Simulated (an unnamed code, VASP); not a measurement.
## Cross-check of TeWS (1T WSTe monolayer) between VASP and the unnamed code

One calculation is typed for both programs; each brings its own data sets. How far apart do they land? Of the first pair: The structure shown is the start of the unnamed-code relaxation below; VASP solves that cell, so the two are compared at the walk's first step.

Main program and level: unnamed code; plane waves, with VASP 6.6.1 beside it; PBE.

## 1. Set-up

The cell holds 3 atoms: 1 W, 1 S and 1 Te. Cell: a = 3.341 Å, b = 3.341 Å, c = 16.240 Å, α = 90.0°, β = 90.0°, γ = 120.0°. As first built, before any earlier steps moved the atoms or strained the cell (in the runner's words): own sheet built from covalent radii; start for a relaxation. Vacuum lies along c.

Structure file:

```cif
data_structure
_symmetry_space_group_name_H-M 'P 1'
_symmetry_Int_Tables_number 1
_cell_length_a 3.3410
_cell_length_b 3.3410
_cell_length_c 16.2400
_cell_angle_alpha 90.000
_cell_angle_beta 90.000
_cell_angle_gamma 120.000
_cell_volume 156.99
loop_
_atom_site_label
_atom_site_type_symbol
_atom_site_fract_x
_atom_site_fract_y
_atom_site_fract_z
_atom_site_occupancy
W1 W 0.00000 0.00000 0.51139 1
S2 S 0.33333 0.66667 0.60072 1
Te3 Te 0.66667 0.33333 0.38789 1
```

## 2. The unnamed code: relaxation, PBE

The unnamed code runs on its PAW soft_1 files.

The two programs are compared at the cell with which this relaxation starts, whose forces are those of its first step.

File input.yaml:

```yaml
crystal:
  lattice:
    - [3.3409917088, 0.0, 0.0]
    - [-1.6704958544, 2.8933836936, 0.0]
    - [0.0, 0.0, 16.24]
  atoms:
    - { symbol: W, position: [0.0, 0.0, 0.511386599] }
    - { symbol: S, position: [0.3333333333, 0.6666666667, 0.6007232093] }
    - { symbol: Te, position: [0.6666666667, 0.3333333333, 0.3878902017] }
kpoints:
  mp_grid: { grid: [8, 8, 1] }
scf:
  occupations: { method: fermi_dirac, width: 0.05 }
  max_iter: 100
  lower_state_search: "off"
hamiltonian:
  xc: pbe
  pseudopotentials: { kind: paw, paw: { folder: soft_1 } }
relax:
  adjacent_minimum: "off"
  f_tol: 0.01
  max_steps: 60
  cell: { fix: [c, alpha, beta] }
```

Command:

```console
> dft run input.yaml --threads 4 --pin off --max-ram 10240MiB --backend cpu --events-out ev --progress --plain --runs-dir out
```

Numbers of over 12 decimals in the logs are rounded to 6 here.

Log:

```text
Engine: dft, aarch64-unknown-linux-gnu
Pseudopotentials: kind: paw
Pseudopotential: W, paw, valence charge 14, recommended cutoff 420 eV (normal), soft_1/W.paw
Pseudopotential: S, paw, valence charge 6, recommended cutoff 420 eV (normal), soft_1/S.paw
Pseudopotential: Te, paw, valence charge 16, recommended cutoff 420 eV (normal), soft_1/Te.paw
Functional definition: PBE
  parameter kappa = 0.804
  parameter beta = 0.066725
  exchange = pbe_x(kappa = kappa, mu = beta*pi^2/3)
  correlation = pbe_c(beta = beta)
Crystal: 3 atoms, lattice volume = 156.988 Å³
Basis set: ecut = 420 eV, 3103 PW (Γ), exchange–correlation on 48×48×240 points (8 copies of the dense FFT grid, shifted against one another)
Bands: 22, of which v1, the nominal top of the filled ones, is band 18 counted from 1 (17 counted from 0)
Symmetry: 6 space group operations
Space group: P3m1 (ITA 156), of the structure as read, at distance tolerance 5.4e-5 Å
k-points: 10 of 64 (time reversal used)
Non-local potential: W, projectors of the file, l = 0: 3, l = 1: 2, l = 2: 2, l = 3: 1
Non-local potential: S, projectors of the file, l = 0: 2, l = 1: 2, l = 2: 1
Non-local potential: Te, projectors of the file, l = 0: 2, l = 1: 2, l = 2: 2, l = 3: 1
PAW form: soft (Blöchl's): semilocal exchange-correlation on the pseudo side does not see the compensation charge
PAW one-centre angular grid: W, 590 points (default); XC on 64 Gauss nodes
PAW one-centre angular grid: S, 110 points (default); XC on 64 Gauss nodes
PAW one-centre angular grid: Te, 590 points (default); XC on 64 Gauss nodes
Initial density: superposition of atomic densities (neutral atoms: chi_scale 0, normalization atom)
Initial wavefunctions: pseudopotential atomic-orbital guess
Functional: x = pbe(κ = 0.804, μ = 0.219515), c = pbe(β = 0.066725)
SCF iter   1: F=—  HF=-18269.126521 eV  |F-HF|=—  |Δ(HF+E_count)|=         —  Δρ=2.30e-2  dr2=3.34e0  ethr=3.10e-3  ⟨swp⟩=9.4  Hψ=1358  notcnv=0
preconditioner: auto → none  [insulator: Δε(μ)=0.491 eV  Ē_g=7.970 eV  σ=0.050 eV  W_gap=0.99  n_scr=10 (ndim 8)  ℏωp=12.6 eV  f_vac=0.559  D(μ)=0.06/eV (n_scr^D=0)  ε∞_Penn≈3.5]
SCF iter   2: F=—  HF=-18272.585452 eV  |F-HF|=—  |Δ(HF+E_count)|=    3.46e0  Δρ=4.31e-2  dr2=4.57e1  ethr=3.10e-3  ⟨swp⟩=5.8  Hψ=678  notcnv=0  defer=1  recentre
preconditioner: auto → LDOS  [metal: Δε(μ)=0.067 eV  Ē_g=7.733 eV  σ=0.050 eV  W_gap=0.32  n_scr=10 (ndim 8)  ℏωp=12.6 eV  f_vac=0.567  D(μ)=3.19/eV (n_scr^D=8)  β→1.0]
SCF iter   3: F=—  HF=-18268.778579 eV  |F-HF|=—  |Δ(HF+E_count)|=    3.81e0  Δρ=1.51e-2  dr2=9.88e-1  ethr=3.10e-3  ⟨swp⟩=5.0  Hψ=614  notcnv=0
SCF iter   4: F=—  HF=-18268.625978 eV  |F-HF|=—  |Δ(HF+E_count)|=   1.53e-1  Δρ=3.47e-3  dr2=5.57e-2  ethr=2.74e-3  ⟨swp⟩=3.2  Hψ=388  notcnv=0
SCF iter   5: F=—  HF=-18268.614454 eV  |F-HF|=—  |Δ(HF+E_count)|=   1.15e-2  Δρ=9.53e-4  dr2=2.59e-3  ethr=1.55e-4  ⟨swp⟩=2.7  Hψ=359  notcnv=0
SCF iter   6: F=—  HF=-18268.614878 eV  |F-HF|=—  |Δ(HF+E_count)|=   4.25e-4  Δρ=4.55e-4  dr2=9.53e-4  ethr=7.19e-6  ⟨swp⟩=2.7  Hψ=416  notcnv=0
SCF iter   7: F=—  HF=-18268.614793 eV  |F-HF|=—  |Δ(HF+E_count)|=   8.54e-5  Δρ=1.50e-4  dr2=4.31e-5  ethr=2.65e-6  ⟨swp⟩=2.1  Hψ=289  notcnv=0
SCF iter   8: F=—  HF=-18268.614764 eV  |F-HF|=—  |Δ(HF+E_count)|=   2.94e-5  Δρ=3.90e-5  dr2=2.83e-6  ethr=1.20e-7  ⟨swp⟩=2.3  Hψ=309  notcnv=0
SCF iter   9: F=-18268.614765 eV  HF=-18268.614765 eV  |F-HF|=1.75e-7  |Δ(HF+E_count)|=   1.67e-6  Δρ=9.67e-6  dr2=7.10e-8  ethr=2.78e-10  ⟨swp⟩=4.7  Hψ=1072  notcnv=0
SCF 1 converged in 9 iterations: F = -18268.614765 eV  dr2 = 7.10e-8
  greatest PAW one-centre occupation: 0.999 electrons in one spin orbital (limit 2), on the W atom at site 0 (counted from 0), in its partial waves of l = 0
relax step   1: F+E_penalty+E_count = -18268.61476540 eV  Δ(F+E_penalty+E_count) = +0.000e0 eV  max|allowed force component| = 1.214e-1 eV/Å  Δτ_max = 0.0000 Å  P = +0.066 GPa  Ω = 156.988 Å³  fix = [c, alpha, beta]  reactions: c +0.164 GPa  (9 SCF iters, dr2 threshold 1.00e-7 eV, accepted)
[...]
relax step   2: F+E_penalty+E_count = -18268.61555098 eV  Δ(F+E_penalty+E_count) = -7.856e-4 eV  max|allowed force component| = 1.852e-2 eV/Å  Δτ_max = 0.0107 Å  P = -0.013 GPa  Ω = 156.325 Å³  energy of the carried Pulay correction = +7.414e-5 eV  fix = [c, alpha, beta]  reactions: c -0.041 GPa  (7 SCF iters, dr2 threshold 3.00e-7 eV, accepted)
[...]
relax step   3: F+E_penalty+E_count = -18268.61555731 eV  Δ(F+E_penalty+E_count) = -6.326e-6 eV  max|allowed force component| = 6.095e-3 eV/Å  Δτ_max = 0.0019 Å  P = +0.006 GPa  Ω = 156.449 Å³  energy of the carried Pulay correction = +6.025e-5 eV  fix = [c, alpha, beta]  reactions: c +0.008 GPa  (6 SCF iters, dr2 threshold 2.14e-8 eV, accepted)
[...]
relax step   4: F+E_penalty+E_count = -18268.61549448 eV  Δ(F+E_penalty+E_count) = +6.283e-5 eV  max|allowed force component| = 6.125e-3 eV/Å  Δτ_max = 0.0000 Å  P = +0.006 GPa  Ω = 156.449 Å³  fix = [c, alpha, beta]  reactions: c +0.008 GPa  stress off target by 5.45e-3 GPa on what of the cell is left free  SCF on the basis re-selected at this cell (its energy is not comparable with the rows above)  (8 SCF iters)
basis re-selected at this cell: Δ(F+E_penalty+E_count) = +6.283e-5 eV, ΔP = -0.000 GPa vs the last step (what re-selecting the basis moved, of the pressure what is left beyond the Pulay correction that the steps carried, after the strain that the cell walked since its last selection, with what the two solves' SCF thresholds leave and, on support functions, any second-order correction that the steps lacked; it is no m [...]
SCF converged after 8 iterations
Free energy (F): -18268.615494 eV
Harris-Foulkes:  -18268.615494 eV  (|F-HF|=3.64e-12)
Internal energy: -18268.614580 eV  (E = F + TS)
E sigma→0 (E₀):  -18268.615037 eV
Entropy (-TS):   -0.000914 eV (-0.305 meV/atom)
Fermi energy:    2.621489 eV
--- Per-component energies (eV) ---
  E_band       = -763.872428
  E_kinetic    = 699.874192
  E_local      = -18352.477253  (includes V_loc(G=0)·N_el)
  E_nonlocal   = 75.510654
  E_hartree    = 8898.214331
  E_xc         = -478.507473
  E_vxc        = -415.348394  (∫ρ·V_xc dr)
  E_paw        = -13857.633230  (= ΣΔE_a)
  E_vpaw       = -567.860507  (= ΣTr[D̂ρ^β])
  E_aug_tail   = 0.000239  (compensation charges beyond the density's cutoff)
  E_ewald      = 4746.403960
  E_smearing   = -0.000914  (= −TS)
  E_closure    = 0.000000  (closes the sum)
  Σ components = -18268.615494   (vs F -18268.615494, Δ=0.00e0)
--- Forces (eV/Å), atoms counted from 1 ---
  atom   1  W     -0.00000000    -0.00000000     0.00512725
  atom   2  S     -0.00000000     0.00000000     0.00099800
  atom   3  Te     0.00000000    -0.00000000    -0.00612485
  max |Σ_I F_I| component: 4.02e-7 eV/Å
--- Stress (GPa, compression-positive) ---
        0.005451      -0.000000      -0.000000
       -0.000000       0.005451      -0.000000
       -0.000000      -0.000000       0.007858
  P = ⅓ Tr σ = 0.0063 GPa (0.063 kbar)
--- Relaxed structure (3 steps of the walk, 3 accepted, 1 SCFs on fresh bases) ---
  F+E_penalty+E_count = -18268.61549448 eV   max|allowed force component| = 6.125e-3 eV/Å   (the final SCF, on the basis selected at the relaxed cell)
  cell:  # Å, volume = 156.4490 Å³
    - [3.335248, 0.0, 0]
    - [-1.667624, 2.888409, 0]
    - [0, 0, 16.24]
  atoms:
    - { symbol: W, position: [-1.3276649563183697e-19, 0, 0.511141] }
    - { symbol: S, position: [0.333333, 0.666667, 0.601265] }
    - { symbol: Te, position: [0.666667, 0.333333, 0.387594] }
```

Run time: 4.2 s. Hardware: 4 threads of Arm Neoverse V1, shared host; peak memory 0.43 GiB.

In the SCF lines HF is the Harris–Foulkes energy and dr2 the Hartree energy of the density residual, in eV; the loop may stop once dr2 is under the threshold and the program's other checks hold. Hψ counts applications of the Hamiltonian.

## 3. VASP: single point, PBE, start cell, pair 1

The same cell, functional, mesh and smearing now go to VASP, with its own data sets.

Lines of VASP's logs that name or quote its potential files are left out.

File INCAR:

```
SYSTEM = TeWS
PREC = Accurate
ENCUT = 520
EDIFF = 1E-06
NELM = 120
ISMEAR = -1
SIGMA = 0.05
LREAL = .FALSE.
ALGO = Normal
GGA = PE
NBANDS = 15
LASPH = .TRUE.
LORBIT = 11
LWAVE = .FALSE.
LCHARG = .FALSE.
ISIF = 2
GGA_COMPAT = .FALSE.
EFERMI = MIDGAP
```

File POSCAR:

```
TeWS
1.0
    3.3409920000      0.0000000000      0.0000000000
   -1.6704960000      2.8933840000      0.0000000000
    0.0000000000      0.0000000000     16.2400000000
W S Te
1 1 1
Direct
    0.0000000000      0.0000000000      0.5113865764
    0.3333333333      0.6666666667      0.6007232143
    0.6666666667      0.3333333333      0.3878902094
```

File KPOINTS:

```
Automatic mesh
0
Gamma
8 8 1
0 0 0
```

Potentials, in the order of the species: W, S and Te (PBE family, release 64).

Command:

```console
> mpirun -np 1 vasp_std
```

Log:

```text
[banner, memory and clock lines left out]
running    1 mpi-ranks, on    1 nodes
 distrk:  each k-point on    1 cores,    1 groups
 distr:  one band on    1 cores,    1 groups

 POSCAR found type information on POSCAR W S Te
 POSCAR found :  3 types and       3 ions
 LDA part: xc-table for (Slater+PW92), standard interpolation
 POSCAR, INCAR and KPOINTS ok, starting setup
 FFT: planning ... GRIDC
 FFT: planning ... GRID_SOFT
 FFT: planning ... GRID
 WAVECAR not read
 entering main loop
       N       E                     dE             d eps       ncg     rms          rms(c)
DAV:   1     0.107614575046E+03    0.10761E+03   -0.62158E+03   300   0.906E+02
DAV:   2    -0.109800015498E+02   -0.11859E+03   -0.10993E+03   447   0.172E+02
DAV:   3    -0.217400261913E+02   -0.10760E+02   -0.10652E+02   426   0.581E+01
DAV:   4    -0.219814925878E+02   -0.24147E+00   -0.24106E+00   416   0.106E+01
DAV:   5    -0.219868366568E+02   -0.53441E-02   -0.53439E-02   513   0.148E+00    0.222E+01
DAV:   6    -0.210313014373E+02    0.95554E+00   -0.29889E+00   477   0.117E+01    0.102E+01
DAV:   7    -0.209610463596E+02    0.70255E-01   -0.14767E+00   391   0.803E+00    0.491E+00
DAV:   8    -0.208433237533E+02    0.11772E+00   -0.38340E-01   370   0.461E+00    0.862E-01
DAV:   9    -0.208420972891E+02    0.12265E-02   -0.34982E-02   398   0.128E+00    0.350E-01
DAV:  10    -0.208408139207E+02    0.12834E-02   -0.36759E-03   434   0.361E-01    0.253E-01
DAV:  11    -0.208405089416E+02    0.30498E-03   -0.50151E-04   419   0.139E-01    0.156E-01
DAV:  12    -0.208402682945E+02    0.24065E-03   -0.19789E-04   419   0.801E-02    0.481E-02
DAV:  13    -0.208401579429E+02    0.11035E-03   -0.74158E-05   426   0.482E-02    0.306E-02
DAV:  14    -0.208401218780E+02    0.36065E-04   -0.94108E-05   356   0.429E-02    0.181E-02
DAV:  15    -0.208401630513E+02   -0.41173E-04   -0.71638E-06   391   0.192E-02    0.994E-03
DAV:  16    -0.208402470771E+02   -0.84026E-04   -0.10061E-05   384   0.166E-02    0.142E-02
DAV:  17    -0.208403125196E+02   -0.65443E-04   -0.23268E-06   374   0.786E-03    0.433E-03
DAV:  18    -0.208403349288E+02   -0.22409E-04   -0.52861E-07   355   0.355E-03    0.348E-03
DAV:  19    -0.208403562698E+02   -0.21341E-04   -0.11312E-06   308   0.429E-03    0.253E-03
DAV:  20    -0.208403591051E+02   -0.28353E-05   -0.28089E-07   325   0.276E-03    0.147E-03
DAV:  21    -0.208403608929E+02   -0.17878E-05   -0.61550E-08   297   0.101E-03    0.102E-03
DAV:  22    -0.208403619781E+02   -0.10852E-05   -0.84369E-08   269   0.839E-04    0.262E-04
DAV:  23    -0.208403620369E+02   -0.58867E-07   -0.41643E-09   311   0.332E-04
   1 F= -.20840362E+02 E0= -.20839893E+02  d E =-.938955E-03
```

(Part 1 of 2 ends here.)

[Lines on the potential files, build, host, timing and source positions are cut from VASP's logs without a mark.]

[Logs are printed without paths, hosts, clocks, repeated set-up lines and the standing remarks that a program may print on its own settings, such as how far it seeks lower states.]

[Hosts, paths, dates, database ids (printed as entryN), source tags and the programs' standing remarks are cut or masked in the printed files.]

[VASP runs that did not converge can be left out without a line of their own.]
